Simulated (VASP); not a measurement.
These are rev-vdW-DF2, VASP's PBE PAW potentials (set 64) (plane waves; VASP) values and carry that method's errors.

VASP ran on this input.

**INCAR**
```
GGA=MK
LMAXMIX=4
LUSE_VDW=.True.
PREC=Accurate
ICHARG=11   # fixed density
SYSTEM=Ni3Al
AGGAC=0.0
PARAM2=0.7114
LASPH=.True.   # aspherical one-centre terms
LORBIT=11   # lm-projected
LREAL=.False.
ISMEAR=0   # Gaussian
LCHARG=.False.
NELM=100
ENCUT=520   # plane-wave cut-off (eV)
PARAM1=0.1234568
ZAB_VDW=-1.8867
ISPIN=2
ALGO=Normal   # blocked Davidson
LWAVE=.False.
SIGMA=0.05   # width (eV)
EDIFF=1E-7   # SCF stop (eV)
MAGMOM=-0.0 0.2 0.2 0.2
```

POSCAR:
```
Ni3Al
1
    3.5442658352     0.0000000000     0.0000000000
    0.0000000000     3.5442658352     0.0000000000
    0.0000000000     0.0000000000     3.5442658352
Al Ni
1 3
Direct
  0.0000000000   0.0000000000   0.0000000000
  0.0000000000   0.5000000000   0.5000000000
  0.5000000000   0.0000000000   0.5000000000
  0.5000000000   0.5000000000   0.0000000000
```

KPOINTS:
```
k-points along high-symmetry lines
15
Line-mode
Reciprocal
  0.000000   0.000000   0.000000 ! GAMMA
  0.000000   0.500000   0.000000 ! X

  0.000000   0.500000   0.000000 ! X
  0.500000   0.500000   0.000000 ! M

  0.500000   0.500000   0.000000 ! M
  0.000000   0.000000   0.000000 ! GAMMA

  0.000000   0.000000   0.000000 ! GAMMA
  0.500000   0.500000   0.500000 ! R

  0.500000   0.500000   0.500000 ! R
  0.000000   0.500000   0.000000 ! X

  0.500000   0.500000   0.500000 ! R
  0.500000   0.500000   0.000000 ! M
```

POTCAR, in this order: Al Ni (PBE.64 set). Program: vasp_std. Read from the step before: CHGCAR.

The run wrote:

File OSZICAR:
```
       N       E                     dE             d eps       ncg     rms          rms(c)
DAV:   1     0.193339494288E+03    0.19334E+03   -0.15094E+04  7216   0.214E+03
DAV:   2    -0.337378826937E+01   -0.19671E+03   -0.19076E+03  7208   0.366E+02
DAV:   3    -0.123702842135E+02   -0.89965E+01   -0.84797E+01  7684   0.105E+02
DAV:   4    -0.125657842640E+02   -0.19550E+00   -0.19028E+00  8608   0.135E+01
DAV:   5    -0.125716176290E+02   -0.58334E-02   -0.58321E-02  9132   0.213E+00
DAV:   6    -0.125719046332E+02   -0.28700E-03   -0.28700E-03 10292   0.413E-01
DAV:   7    -0.125719091586E+02   -0.45253E-05   -0.45254E-05  9336   0.414E-02
DAV:   8    -0.125719092173E+02   -0.58730E-07   -0.58847E-07  6060   0.425E-03
   1 F= -.12571909E+02 E0= -.12568820E+02  d E =-.617796E-02  mag=     0.0002
```

File OUTCAR:
```



 magnetization (x)

# of ion       s       p       d       tot
------------------------------------------
    1       -0.000  -0.000   0.000  -0.000
    2       -0.000  -0.000   0.000   0.000
    3       -0.000  -0.000   0.000   0.000
    4       -0.000  -0.000   0.000   0.000
--------------------------------------------------
tot         -0.000  -0.000   0.000   0.000
```
(Selected blocks of OUTCAR.)

OUTCAR:
```
 val. band max:        9.6112588047   @ k =   0.0000   0.1429   0.0000

 cond. band min:       9.6178434905   @ k =   0.2500   0.2500   0.0000



 spin component 1

 k-point     1 :       0.0000    0.0000    0.0000
  band No.  band energies     occupation
      1      -0.4611      1.00000
      2       5.2452      1.00000
      3       5.9564      1.00000
      4       5.9564      1.00000
      5       6.3623      1.00000
      6       6.3623      1.00000
      7       6.3623      1.00000
      8       8.2725      1.00000
      9       8.2725      1.00000
     10       8.2725      1.00000
     11       9.0742      1.00000
     12       9.0742      1.00000
     13       9.4448      1.00000
     14       9.6984      0.00832
     15       9.6985      0.00832
     16       9.6985      0.00832
     17      10.4484      0.00000
     18      10.4484      0.00000
     19      10.4484      0.00000
     20      16.2601      0.00000

 k-point     2 :       0.0000    0.0357    0.0000
  band No.  band energies     occupation
      1      -0.4454      1.00000
      2       5.2506      1.00000
      3       5.9467      1.00000
      4       5.9666      1.00000
      5       6.3647      1.00000
      6       6.3647      1.00000
      7       6.3662      1.00000
      8       8.2633      1.00000
      9       8.2633      1.00000
     10       8.2682      1.00000
     11       9.0653      1.00000
     12       9.0744      1.00000
     13       9.4389      1.00000
     14       9.6411      0.22034
     15       9.6411      0.22033
     16       9.6985      0.00831
     17      10.3780      0.00000
     18      10.5264      0.00000
     19      10.5264      0.00000
     20      16.2871      0.00000

 k-point     3 :       0.0000    0.0714    0.0000
  band No.  band energies     occupation
      1      -0.3982      1.00000
      2       5.2658      1.00000
      3       5.9172      1.00000
      4       5.9968      1.00000
...
```

The density is held fixed in this step, so its total energy and stress have no physical meaning.

The compound is Ni3Al in the L1_2 structure. It was relaxed first. These bands belong to a non-magnetic state: the moments set at the start are gone, whereas real Ni3Al is a weak itinerant ferromagnet at low temperature. It is a metal, so the "val. band max" and "cond. band min" lines only give the levels next to the Fermi level on this path, not the edges of a gap.
